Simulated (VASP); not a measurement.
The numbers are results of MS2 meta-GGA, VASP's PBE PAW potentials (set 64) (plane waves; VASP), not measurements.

Input for VASP

### POSCAR
```
EuS
1
    0.0000000000     2.8761519767     2.8761519767
    2.8761519767     0.0000000000     2.8761519767
    2.8761519767     2.8761519767     0.0000000000
Eu S
1 1
Direct
  0.0000000000   0.0000000000   0.0000000000
  0.5000000000   0.5000000000   0.5000000000
```

**INCAR**
```
SYSTEM = EuS
PREC = Accurate; ENCUT = 520; LREAL = .FALSE.
LASPH = .TRUE.
EDIFF = 1E-7; NELM = 100; ALGO = Normal
LMAXMIX = 6; LMIXTAU = .TRUE.
ISMEAR = 0; SIGMA = 0.05
METAGGA = MS2
ISIF = 2
LWAVE = .FALSE.; LCHARG = .FALSE.
```

### KPOINTS
```
Automatic mesh
0
Gamma
8 8 8
0 0 0
```

POTCAR, in this order: Eu_2 S (PBE.64 set). Program: vasp_std.

The run wrote:

File OUTCAR:
```
 ion  position               nearest neighbor table
   1  0.000  0.000  0.000-   2 2.88   2 2.88   2 2.88   2 2.88   2 2.88   2 2.88
   2  0.500  0.500  0.500-   1 2.88   1 2.88   1 2.88   1 2.88   1 2.88   1 2.88
  LATTYP: Found a face centered cubic cell.
 ALAT       =     5.7523039534
 Subroutine PRICEL returns:
 Original cell was already a primitive cell.
 Subroutine GETGRP returns: Found 48 space group operations
The static configuration has the point symmetry O_h .
The dynamic configuration has the point symmetry O_h .
 Subroutine INISYM returns: Found 48 space group operations
 Subroutine IBZKPT returns following result:
 Found     29 irreducible k-points:

 Following reciprocal coordinates:
            Coordinates               Weight
  0.000000  0.000000  0.000000      1.000000
  0.125000  0.000000  0.000000      8.000000
  0.250000  0.000000  0.000000      8.000000
  0.375000  0.000000  0.000000      8.000000
  0.500000  0.000000  0.000000      4.000000
  0.125000  0.125000  0.000000      6.000000
  0.250000  0.125000  0.000000     24.000000
  0.375000  0.125000  0.000000     24.000000
  0.500000  0.125000  0.000000     24.000000
 -0.375000  0.125000  0.000000     24.000000
 -0.250000  0.125000  0.000000     24.000000
 -0.125000  0.125000  0.000000     12.000000
  0.250000  0.250000  0.000000      6.000000
  0.375000  0.250000  0.000000     24.000000
  0.500000  0.250000  0.000000     24.000000
 -0.375000  0.250000  0.000000     24.000000
 -0.250000  0.250000  0.000000     12.000000
  0.375000  0.375000  0.000000      6.000000
  0.500000  0.375000  0.000000     24.000000
 -0.375000  0.375000  0.000000     12.000000
  0.500000  0.500000  0.000000      3.000000
  0.375000  0.250000  0.125000     24.000000
  0.500000  0.250000  0.125000     48.000000
 -0.375000  0.250000  0.125000     24.000000
  0.500000  0.375000  0.125000     24.000000
 -0.375000  0.375000  0.125000     48.000000
 -0.250000  0.375000  0.125000     24.000000
 -0.375000  0.500000  0.125000     12.000000
 -0.250000  0.500000  0.250000      6.000000
   k-points           NKPTS =     29   k-points in BZ     NKDIM =     29   number of bands    NBANDS=     11
   number of dos      NEDOS =    301   number of ions     NIONS =      2
   total plane-waves  NPLWV =  27000
   dimension x,y,z NGX =    30 NGY =   30 NGZ =   30
   dimension x,y,z NGXF=    60 NGYF=   60 NGZF=   60
   ions per type =               1   1
   PREC   = accura    normal or accurate (medium, high low for compatibility)
   ISTART =      0    job   : 0-new  1-cont  2-samecut
   ICHARG =      2    charge: 1-file 2-atom 10-const
   ISPIN  =      1    spin polarized calculation?
   LNONCOLLINEAR =      F non collinear calculations
   LSORBIT =      F    spin-orbit coupling
   INIWAV =      1    electr: 0-lowe 1-rand  2-diag
   ENCUT  =  520.0 eV  38.22 Ry    6.18 a.u.   7.56  7.56  7.56*2*pi/ulx,y,z
   NELM   =    100;   NELMIN=  2; NELMDL= -5     # of ELM steps
   EDIFF  = 0.1E-06   stopping-criterion for ELM
   LREAL  =      F    real-space projection
   NLSPLINE    = F    spline interpolate recip. space projectors
   LMAXMIX     =    6 max onsite mixed and CHGCAR
   VOSKOWN=      0    Vosko Wilk Nusair interpolation
   EDIFFG = 0.1E-05   stopping-criterion for IOM
   NSW    =      0    number of steps for IOM
   NBLOCK =      1;   KBLOCK =      1    inner block; outer block
   IBRION =     -1    ionic relax: 0-MD 1-quasi-New 2-CG
   NFREE  =      0    steps in history (QN), initial steepest desc. (CG)
   ISIF   =      2    stress and relaxation
   ISYM   =      2    0-nonsym 1-usesym 2-fastsym
   TEIN   =    0.0    initial temperature
   TEBEG  =    0.0;   TEEND  =   0.0 temperature during run
   SMASS  =  -3.00    Nose mass-parameter (am)
...
```

### OSZICAR
```
       N       E                     dE             d eps       ncg     rms          rms(c)
DAV:   1     0.801227503469E+02    0.80123E+02   -0.59756E+03   638   0.117E+03
DAV:   2    -0.109936002769E+01   -0.81222E+02   -0.76673E+02   930   0.321E+02
DAV:   3    -0.788628217220E+01   -0.67869E+01   -0.66827E+01  1039   0.753E+01
DAV:   4    -0.800710932359E+01   -0.12083E+00   -0.12062E+00  1084   0.899E+00
DAV:   5    -0.800836083019E+01   -0.12515E-02   -0.12510E-02  1013   0.787E-01    0.186E+01
DAV:   6    -0.265826674972E+01    0.53501E+01   -0.54148E+00  1016   0.303E+01    0.108E+01
DAV:   7    -0.361629423246E+01   -0.95803E+00   -0.85290E-01   994   0.110E+01    0.513E+00
DAV:   8    -0.352293033120E+01    0.93364E-01   -0.16347E-01   973   0.548E+00    0.235E+00
DAV:   9    -0.359843448543E+01   -0.75504E-01   -0.26540E-01   695   0.628E+00    0.578E-01
DAV:  10    -0.352476160628E+01    0.73673E-01   -0.27502E-01   674   0.614E+00    0.638E-01
DAV:  11    -0.354050111669E+01   -0.15740E-01   -0.67051E-03   778   0.104E+00    0.119E-01
DAV:  12    -0.354506223872E+01   -0.45611E-02   -0.84468E-04   849   0.457E-01    0.116E-01
DAV:  13    -0.354947049545E+01   -0.44083E-02   -0.30362E-03   859   0.819E-01    0.515E-02
DAV:  14    -0.354945744340E+01    0.13052E-04   -0.72362E-05   799   0.874E-02    0.483E-02
DAV:  15    -0.354943527863E+01    0.22165E-04   -0.16744E-05   782   0.583E-02    0.483E-02
DAV:  16    -0.354980353821E+01   -0.36826E-03   -0.33974E-04   725   0.262E-01    0.170E-01
DAV:  17    -0.354987000297E+01   -0.66465E-04   -0.31604E-05   919   0.631E-02    0.199E-01
DAV:  18    -0.354987354681E+01   -0.35438E-05   -0.14649E-06  1019   0.133E-02    0.182E-01
DAV:  19    -0.354992277550E+01   -0.49229E-04   -0.93567E-06   725   0.404E-02    0.132E-01
DAV:  20    -0.354992586103E+01   -0.30855E-05   -0.32018E-06   722   0.258E-02    0.110E-01
DAV:  21    -0.354993707471E+01   -0.11214E-04   -0.21132E-06  1041   0.186E-02    0.479E-02
DAV:  22    -0.354993123755E+01    0.58372E-05   -0.10864E-06   737   0.112E-02    0.226E-02
DAV:  23    -0.354993558408E+01   -0.43465E-05   -0.43408E-07  1021   0.658E-03    0.122E-02
DAV:  24    -0.354993349988E+01    0.20842E-05   -0.23583E-07   722   0.675E-03    0.104E-02
DAV:  25    -0.354993732995E+01   -0.38301E-05   -0.53256E-08   445   0.338E-03    0.350E-03
DAV:  26    -0.354993621699E+01    0.11130E-05   -0.15585E-08   436   0.288E-03    0.145E-03
DAV:  27    -0.354993574735E+01    0.46964E-06   -0.99373E-09   415   0.176E-03    0.207E-04
DAV:  28    -0.354993610567E+01   -0.35832E-06   -0.31768E-09   400   0.143E-03    0.207E-04
DAV:  29    -0.354993592183E+01    0.18384E-06   -0.20988E-09   400   0.807E-04    0.561E-05
DAV:  30    -0.354993590936E+01    0.12468E-07   -0.73028E-10   391   0.720E-04
   1 F= -.35499359E+01 E0= -.35499359E+01  d E =-.266256E-11
```

### OUTCAR
```
------------------------ aborting loop because EDIFF is reached ----------------------------------------
  FORCE on cell =-STRESS in cart. coord.  units (eV):
  Direction    XX          YY          ZZ          XY          YZ          ZX
  --------------------------------------------------------------------------------------
  Total        0.6227747      0.6227747      0.6227747      0.0000000      0.0000000     -0.0000000
  in kB       20.9689197     20.9689197     20.9689197      0.0000000      0.0000000     -0.0000000
  external PRESSURE =      20.9689197 kB  Pullay stress =       0.0000000 kB
  volume of cell :       47.58
      direct lattice vectors                 reciprocal lattice vectors
     0.000000000  2.876151977  2.876151977    -0.173843387  0.173843387  0.173843387
     2.876151977  0.000000000  2.876151977     0.173843387 -0.173843387  0.173843387
     2.876151977  2.876151977  0.000000000     0.173843387  0.173843387 -0.173843387
 POSITION                                       TOTAL-FORCE (eV/Angst)
 -----------------------------------------------------------------------------------
      0.00000      0.00000      0.00000        -0.000000     -0.000000     -0.000000
      2.87615      2.87615      2.87615         0.000000      0.000000      0.000000
 -----------------------------------------------------------------------------------
    total drift:                               -0.000000      0.000000      0.000000
  FREE ENERGIE OF THE ION-ELECTRON SYSTEM (eV)
  ---------------------------------------------------
  free  energy   TOTEN  =        -3.5499359094 eV

  energy  without entropy=       -3.5499359094  energy(sigma->0) =       -3.54993591
```
(Selected blocks of OUTCAR.)

The 4f electrons are frozen in the core of the lanthanide potential, so 4f levels, which can set the real gap, and their magnetism are missing.

The compound is EuS in the rock salt structure. This cell is one point of a volume scan, at 0.97 of the reference volume.
